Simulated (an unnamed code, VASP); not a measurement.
# Cross-check of SiMoPt (SiMoPt in the AlB2 type) between VASP and the unnamed code

Wanted: the spread between two codes on one cell, functional and k mesh. The cell is generated by rule, not measured, and may not be a known phase. The cell is taken from a series of runs on this material, whose earlier steps may have relaxed, scaled, displaced or heated it; both programs get it as it stands.

Method: plane waves, with VASP 6.6.1 beside it; PBEsol, in the unnamed code.

The structure was built from a prototype and need not be the compound's stable phase.

## 1. Set-up

It takes space group P-6m2 (No. 187, hexagonal). The conventional cell has a = 3.820 Å, b = 3.820 Å, c = 4.011 Å, α = 90.00°, β = 90.00°, γ = 120.00°. Mo has 6 Si at 2.98 Å and 6 Pt at 2.98 Å nearest. Si has 3 Pt at 2.21 Å and 6 Mo at 2.98 Å nearest. Nearest to Pt lie 3 Si at 2.21 Å and 6 Mo at 2.98 Å. Farther neighbours are not listed.

Coordinates:

```cif
data_structure
_symmetry_space_group_name_H-M 'P 1'
_symmetry_Int_Tables_number 1
_cell_length_a 3.8200
_cell_length_b 3.8200
_cell_length_c 4.0110
_cell_angle_alpha 90.000
_cell_angle_beta 90.000
_cell_angle_gamma 120.000
_cell_volume 50.69
loop_
_atom_site_label
_atom_site_type_symbol
_atom_site_fract_x
_atom_site_fract_y
_atom_site_fract_z
_atom_site_occupancy
Mo1 Mo 0.00000 0.00000 0.00000 1
Si2 Si 0.33333 0.66667 0.50000 1
Pt3 Pt 0.66667 0.33333 0.50000 1
```

## 2. VASP: single point, PBEsol

A single point takes one fixed geometry, so differences don't come from the geometry; what else differs is listed under the comparison.

Lines of VASP's logs that name or quote its potential files are left out.

INCAR

```
SYSTEM = SiMoPt
PREC = Accurate
ENCUT = 500
EDIFF = 1E-06
NELM = 120
ISMEAR = 0
SIGMA = 0.1
LREAL = .FALSE.
ALGO = Normal
GGA = PS
NBANDS = 20
LASPH = .TRUE.
LORBIT = 11
LWAVE = .FALSE.
LCHARG = .FALSE.
ISIF = 2
GGA_COMPAT = .FALSE.
```

POSCAR

```
SiMoPt
1.0
    3.8199600000      0.0000000000      0.0000000000
   -1.9099800000      3.3081800000      0.0000000000
    0.0000000000      0.0000000000      4.0109600000
Mo Si Pt
1 1 1
Direct
    0.0000000000      0.0000000000      0.0000000000
    0.3333333333      0.6666666667      0.5000000000
    0.6666666667      0.3333333333      0.5000000000
```

KPOINTS

```
Automatic mesh
0
Gamma
6 6 4
0 0 0
```

Potentials, in the order of the species: Mo_sv, Si and Pt (PBE family, release 64).

Command:

```sh
$ mpirun -np 1 vasp_std
```

Numbers of over 12 decimals in the logs are rounded to 6 here.

Log:

```text
[banner, memory and clock lines left out]
running    1 mpi-ranks, on    1 nodes
 distrk:  each k-point on    1 cores,    1 groups
 distr:  one band on    1 cores,    1 groups

 POSCAR found type information on POSCAR MoSiPt
 POSCAR found :  3 types and       3 ions
|                                                                             |
|               ----> ADVICE to this user running VASP <----                  |
|                                                                             |
|     You enforced a specific xc type in the INCAR file but a different       |
|     [... a line on the potential file left out ...]
|     I HOPE YOU KNOW WHAT YOU ARE DOING!                                     |
|                                                                             |

 LDA part: xc-table for (Slater+PW92), standard interpolation
 POSCAR, INCAR and KPOINTS ok, starting setup
 FFT: planning ... GRIDC
 FFT: planning ... GRID_SOFT
 FFT: planning ... GRID
 WAVECAR not read
 entering main loop
       N       E                     dE             d eps       ncg     rms          rms(c)
DAV:   1     0.174799966909E+03    0.17480E+03   -0.14313E+04   840   0.131E+03
DAV:   2    -0.213567161280E+02   -0.19616E+03   -0.18958E+03   968   0.334E+02
DAV:   3    -0.267603634603E+02   -0.54036E+01   -0.53268E+01  1016   0.514E+01
DAV:   4    -0.268054771925E+02   -0.45114E-01   -0.45082E-01   940   0.473E+00
DAV:   5    -0.268060194345E+02   -0.54224E-03   -0.54218E-03  1012   0.507E-01    0.178E+01
DAV:   6    -0.247570329756E+02    0.20490E+01   -0.13353E+01   868   0.220E+01    0.595E+00
DAV:   7    -0.244900336209E+02    0.26700E+00   -0.52251E+00   864   0.146E+01    0.448E+00
DAV:   8    -0.242631653554E+02    0.22687E+00   -0.71970E-01   900   0.553E+00    0.175E+00
DAV:   9    -0.242453612773E+02    0.17804E-01   -0.54651E-02   928   0.128E+00    0.423E-01
DAV:  10    -0.242427471427E+02    0.26141E-02   -0.83909E-03   912   0.616E-01    0.205E-01
DAV:  11    -0.242426723626E+02    0.74780E-04   -0.40895E-04   944   0.150E-01    0.428E-02
DAV:  12    -0.242426706377E+02    0.17249E-05   -0.56135E-05   944   0.513E-02    0.126E-02
DAV:  13    -0.242426680589E+02    0.25789E-05   -0.13383E-05   896   0.282E-02    0.359E-03
DAV:  14    -0.242426679932E+02    0.65690E-07   -0.63333E-07   480   0.570E-03
   1 F= -.24242668E+02 E0= -.24241205E+02  d E =-.292697E-02
```

OUTCAR, selected parts (step 2):

```text
ion  position               nearest neighbor table
   1  0.000  0.000  0.000-   2 2.98   2 2.98   3 2.98   3 2.98   2 2.98   3 2.98   2 2.98   3 2.98
                             3 2.98   3 2.98   2 2.98   2 2.98
   2  0.333  0.667  0.500-   3 2.21   3 2.21   3 2.21   1 2.98   1 2.98   1 2.98   1 2.98   1 2.98
                             1 2.98
   3  0.667  0.333  0.500-   2 2.21   2 2.21   2 2.21   1 2.98   1 2.98   1 2.98   1 2.98   1 2.98
                             1 2.98

  LATTYP: Found a hexagonal cell.
 ALAT       =     3.8199600000
 C/A-ratio  =     1.0500005236

 Subroutine GETGRP returns: Found 12 space group operations
 (whereof 12 operations were pure point group operations)

The static configuration has the point symmetry D_3h.

 Found     21 irreducible k-points:

   k-points           NKPTS =     21   k-points in BZ     NKDIM =     21   number of bands    NBANDS=     20

   dimension x,y,z NGX =    28 NGY =   28 NGZ =   30
   dimension x,y,z NGXF=    56 NGYF=   56 NGZF=   60

   ENCUT  =  500.0 eV  36.75 Ry    6.06 a.u.   6.96  6.96  7.31*2*pi/ulx,y,z

   NELECT =      28.0000    total number of electrons

 k-points in reciprocal lattice and weights: Automatic mesh
   0.00000000  0.00000000  0.00000000       0.007
   0.16666667  0.00000000  0.00000000       0.042
   0.33333333  0.00000000  0.00000000       0.042
   0.50000000  0.00000000  0.00000000       0.021
   0.16666667  0.16666667  0.00000000       0.042
   0.33333333  0.16666667  0.00000000       0.083
   0.33333333  0.33333333  0.00000000       0.014
   0.00000000  0.00000000  0.25000000       0.014
   0.16666667  0.00000000  0.25000000       0.083
[...]
0.33333333  0.16666667  0.50000000       0.083
   0.33333333  0.33333333  0.50000000       0.014

 average (electrostatic) potential at core
       1 -72.4758       2 -79.5597       3 -65.1243

 E-fermi :   9.5915

 k-point     1 :       0.0000    0.0000    0.0000
  band No.  band energies     occupation
    ...
     12       8.4757      2.00000
     13       8.5701      2.00000
     14       8.6714      2.00000
     15       9.5964      0.94571
     16       9.5964      0.94566
     17      14.2974      0.00000
     18      15.2684      0.00000
     19      15.2958      0.00000
     20      15.2959      0.00000

 k-point     2 :       0.1667    0.0000    0.0000
  band No.  band energies     occupation
    ...
     10       5.4492      2.00000
     11       7.9635      2.00000
     12       7.9886      2.00000
     13       8.6769      2.00000
     14       8.8129      2.00000
     15       9.8142      0.00164
     16      11.1764      0.00000
     17      12.4517      0.00000
     18      13.2528      0.00000
     19      14.6950      0.00000
    ...

 k-point     3 :       0.3333    0.0000    0.0000
  band No.  band energies     occupation
    ...
     10       5.1716      2.00000
     11       6.5558      2.00000
     12       8.0018      2.00000
     13       8.6288      2.00000
     14       9.1117      2.00000
     15      10.2063      0.00000
     16      10.8837      0.00000
     17      11.0292      0.00000
     18      13.2879      0.00000
     19      15.2022      0.00000
    ...

  Total        0.5612282      0.5612274     -8.1276397      0.0000000     -0.0000000      0.0000000
  in kB       17.7400069     17.7399812   -256.9086628      0.0000000     -0.0000000      0.0000000
  external PRESSURE =     -73.8095582 kB  Pullay stress =       0.0000000 kB

  energy-cutoff  :      500.00
  volume of cell :       50.69
      direct lattice vectors                 reciprocal lattice vectors
     3.819960000  0.000000000  0.000000000     0.261782846  0.151140506  0.000000000
    -1.909980000  3.308180000  0.000000000     0.000000000  0.302281013  0.000000000
     0.000000000  0.000000000  4.010960000     0.000000000  0.000000000  0.249316872

 POSITION                                       TOTAL-FORCE (eV/Angst)
 -----------------------------------------------------------------------------------
      0.00000      0.00000      0.00000         0.000000     -0.000000      0.000000
     -0.00000      2.20545      2.00548        -0.000000     -0.000000      0.000000
      1.90998      1.10273      2.00548         0.000000      0.000000      0.000000
 -----------------------------------------------------------------------------------
    total drift:                                0.000001      0.000018      0.000000

  FREE ENERGIE OF THE ION-ELECTRON SYSTEM (eV)
  ---------------------------------------------------
  free  energy   TOTEN  =       -24.2426679932 eV

  energy  without entropy=      -24.2397410196  energy(sigma->0) =      -24.24120451

 total charge
# of ion       s       p       d       tot
------------------------------------------
    1        2.210   6.089   3.685  11.983
    2        0.753   0.933   0.000   1.686
    3        0.806   0.892   8.188   9.886
--------------------------------------------------
tot          3.768   7.914  11.873  23.556

[... 3 further parts left out ...]
```

The k-mesh is coarse for a metal.

The run ends at a pressure of -7.38 GPa.

## 3. The unnamed code: single point, PBEsol

The unnamed code runs on its default PAW (the set named soft_2) files.

The same cell, functional, mesh and smearing now go to the unnamed code, which takes its cutoff from its data sets.

input.yaml

```yaml
crystal:
  lattice:
    - [3.81996, 0.0, 0.0]
    - [-1.90998, 3.30818, 0.0]
    - [0.0, 0.0, 4.01096]
  atoms:
    - { symbol: Mo, position: [0.0, 0.0, 0.0] }
    - { symbol: Si, position: [0.33333333, 0.66666667, 0.5] }
    - { symbol: Pt, position: [0.66666667, 0.33333333, 0.5] }
kpoints:
  mp_grid: { grid: [6, 6, 4] }
hamiltonian:
  xc: pbesol
scf:
  occupations: { method: gaussian, width: 0.1 }
output:
  forces: true
  stress: true
  eigenvalues: true
```

Command:

```sh
$ dft run input.yaml --threads 4 --pin off --max-ram 10240MiB --backend cpu --events-out ev --progress --plain --runs-dir out
```

Log:

```text
Engine: dft, aarch64-unknown-linux-gnu
Pseudopotentials: kind: paw
Pseudopotential: Mo, paw, valence charge 14, recommended cutoff 420 eV (normal), Mo.paw
Pseudopotential: Si, paw, valence charge 4, recommended cutoff 420 eV (normal), Si.paw
Pseudopotential: Pt, paw, valence charge 18, recommended cutoff 420 eV (normal), Pt.paw
Functional definition: PBEsol
  exchange = pbesol_x
  correlation = pbesol_c
Crystal: 3 atoms, lattice volume = 50.687 Å³
Basis set: ecut = 420 eV, 985 PW (Γ), exchange–correlation on 54×54×54 points (8 copies of the dense FFT grid, shifted against one another)
Bands: 22, of which v1, the nominal top of the filled ones, is band 18 counted from 1 (17 counted from 0)
Symmetry: 12 space group operations
Space group: P-6m2 (ITA 187), of the structure as read, at distance tolerance 3.7e-5 Å
k-points: 21 of 144 (time reversal used)
Non-local potential: Mo, projectors of the file, l = 0: 3, l = 1: 2, l = 2: 2, l = 3: 1
Non-local potential: Si, projectors of the file, l = 0: 2, l = 1: 2, l = 2: 2
Non-local potential: Pt, projectors of the file, l = 0: 3, l = 1: 2, l = 2: 2, l = 3: 1
PAW form: soft (Blöchl's): semilocal exchange-correlation on the pseudo side does not see the compensation charge
PAW frozen core: Mo, regenerated for the run's functional, and the local potential with it (the file was generated under x = pbe(κ = 0.804, μ = 0.219515), c = pbe(β = 0.066725))
PAW frozen core: Si, regenerated for the run's functional, and the local potential with it (the file was generated under x = pbe(κ = 0.804, μ = 0.219515), c = pbe(β = 0.066725))
PAW frozen core: Pt, regenerated for the run's functional, and the local potential with it (the file was generated under x = pbe(κ = 0.804, μ = 0.219515), c = pbe(β = 0.066725))
PAW one-centre angular grid: Mo, 590 points (default); XC on 64 Gauss nodes
PAW one-centre angular grid: Si, 110 points (default); XC on 64 Gauss nodes
PAW one-centre angular grid: Pt, 590 points (default); XC on 64 Gauss nodes
Initial density: superposition of atomic densities (neutral atoms: chi_scale 0, normalization atom), corrected by the library's trained network
Initial wavefunctions: pseudopotential atomic-orbital guess
Functional: x = pbesol(κ = 0.804, μ = 0.123457), c = pbesol(β = 0.046)
SCF iter   1: F=—  HF=-17902.544664 eV  |F-HF|=—  |Δ(HF+E_count)|=         —  Δρ=1.13e-2  dr2=4.79e-2  ethr=1.77e-3  ⟨swp⟩=5.0  Hψ=2007  notcnv=0
preconditioner: auto → Kerker (q_TF=auto, 2.577 Å⁻¹)  [metal: Δε(μ)=0.118 eV  Ē_g=6.044 eV  σ=0.100 eV  W_gap=0.46  n_scr=20 (ndim 8)  ℏωp=23.3 eV  f_vac=0.000  D(μ)=0.57/eV (n_scr^D=0)]
SCF iter   2: F=—  HF=-17902.535409 eV  |F-HF|=—  |Δ(HF+E_count)|=   9.26e-3  Δρ=5.58e-3  dr2=1.20e-2  ethr=1.33e-4  ⟨swp⟩=1.0  Hψ=630  notcnv=0
SCF iter   3: F=—  HF=-17902.532524 eV  |F-HF|=—  |Δ(HF+E_count)|=   2.89e-3  Δρ=1.05e-3  dr2=5.82e-4  ethr=3.34e-5  ⟨swp⟩=2.0  Hψ=642  notcnv=0
SCF iter   4: F=—  HF=-17902.532397 eV  |F-HF|=—  |Δ(HF+E_count)|=   1.27e-4  Δρ=2.17e-4  dr2=3.68e-5  ethr=1.62e-6  ⟨swp⟩=2.0  Hψ=622  notcnv=0
SCF iter   5: F=—  HF=-17902.532410 eV  |F-HF|=—  |Δ(HF+E_count)|=   1.29e-5  Δρ=6.22e-5  dr2=1.97e-6  ethr=1.02e-7  ⟨swp⟩=2.0  Hψ=654  notcnv=0
SCF iter   6: F=-17902.532410 eV  HF=-17902.532410 eV  |F-HF|=1.97e-8  |Δ(HF+E_count)|=   2.43e-7  Δρ=1.14e-5  dr2=6.58e-8  ethr=2.78e-10  ⟨swp⟩=3.0  Hψ=1947  notcnv=0
SCF 1 converged in 6 iterations: F = -17902.532410 eV  dr2 = 6.58e-8
  greatest PAW one-centre occupation: 1.000 electrons in one spin orbital (limit 2), on the Pt atom at site 2 (counted from 0), in its partial waves of l = 0
SCF converged after 6 iterations
Free energy (F): -17902.532410 eV
Harris-Foulkes:  -17902.532410 eV  (|F-HF|=1.97e-8)
Internal energy: -17902.529468 eV  (E = F + TS)
E sigma→0 (E₀):  -17902.530939 eV
Entropy (-TS):   -0.002941 eV (-0.980 meV/atom)
Fermi energy:    15.969955 eV
--- Per-component energies (eV) ---
  E_band       = -365.159120
  E_kinetic    = 1118.604699
  E_local      = -3184.284198  (includes V_loc(G=0)·N_el)
  E_nonlocal   = 371.205560
  E_hartree    = 1172.761732
  E_xc         = -497.311211
  E_vxc        = -577.465628  (∫ρ·V_xc dr)
  E_paw        = -12958.821080  (= ΣΔE_a)
  E_vpaw       = -438.739470  (= ΣTr[D̂ρ^β])
  E_aug_tail   = 0.000231  (compensation charges beyond the density's cutoff)
  E_ewald      = -3925.213043
  E_core_change = 0.527841  (= ΣΔE_core)
  E_smearing   = -0.002941  (= −TS)
  E_closure    = 0.000000  (closes the sum)
  Σ components = -17902.532410   (vs F -17902.532410, Δ=0.00e0)
--- Forces (eV/Å), atoms counted from 1 ---
  atom   1  Mo     0.00000000    -0.00000000     0.00000000
  atom   2  Si     0.00000000    -0.00000000     0.00000000
  atom   3  Pt     0.00000000     0.00000000     0.00000000
  max |Σ_I F_I| component: 7.40e-17 eV/Å
--- Stress (GPa, compression-positive) ---
        1.493782      -0.000000       0.000000
        0.000000       1.493782       0.000000
        0.000000       0.000000     -25.680084
  P = ⅓ Tr σ = -7.5642 GPa (-75.642 kbar)
--- Band table (eV; the first three rows and the last of 21) ---
  k-point 0: bands = [... 14 lower, 14.8549, 14.8549, 14.9530, 15.0452, 15.9739, 15.9739, 20.6711, 21.6556]
  k-point 1: bands = [... 14 lower, 13.6343, 15.0289, 15.0289, 15.4587, 16.4082, 16.4082, 20.7497, 21.2687]
  k-point 2: bands = [... 14 lower, 13.0467, 15.7706, 15.8586, 15.8586, 16.1312, 16.1312, 20.9187, 20.9187]
  k-point 20: bands = [... 14 lower, 12.8258, 13.1854, 14.4324, 14.4367, 16.2579, 18.1573, 18.3539, 18.4411]
```

Elapsed: 0.68 s, on 4 threads of Arm Neoverse V2, shared host; peak memory 0.34 GiB.

The run ends at a pressure of -7.56 GPa.

## 4. Side by side

Known differences besides the potentials themselves: the data sets hold 36 valence electrons in the unnamed code (on its default PAW (the set named soft_2) files) and 28 in VASP; the cutoff is 420 eV in the unnamed code and 500 eV in VASP; the unnamed code makes its cores anew for this functional, VASP keeps those of its PBE data sets. Total energies have different zeros and are not compared.

Both answers:

```tsv
quantity	unnamed code	VASP	difference
pressure (GPa)	-7.56	-7.38	-0.18
```

## 5. Outcome

| Property | Result |
| --- | --- |
| difference in pressure (single point, PBEsol) | -0.18 GPa |

The difference in pressure is -0.18 GPa (single point, PBEsol), within the 1 GPa picked in this series as the mark of a large difference. The data sets hold unlike numbers of valence electrons (36 in the unnamed code and 28 in VASP), so part of the differences may come from the potentials. How closely two codes agree says nothing of how well the functional describes the real material.

[Lines on the potential files, build, host, timing and source positions are cut from VASP's logs without a mark.]

[Logs are printed without paths, hosts, clocks, repeated set-up lines and the standing remarks that a program may print on its own settings, such as how far it seeks lower states.]

[Hosts, paths, dates, database ids (printed as entryN), source tags and the programs' standing remarks are cut or masked in the printed files.]

[VASP runs that did not converge can be left out without a line of their own.]
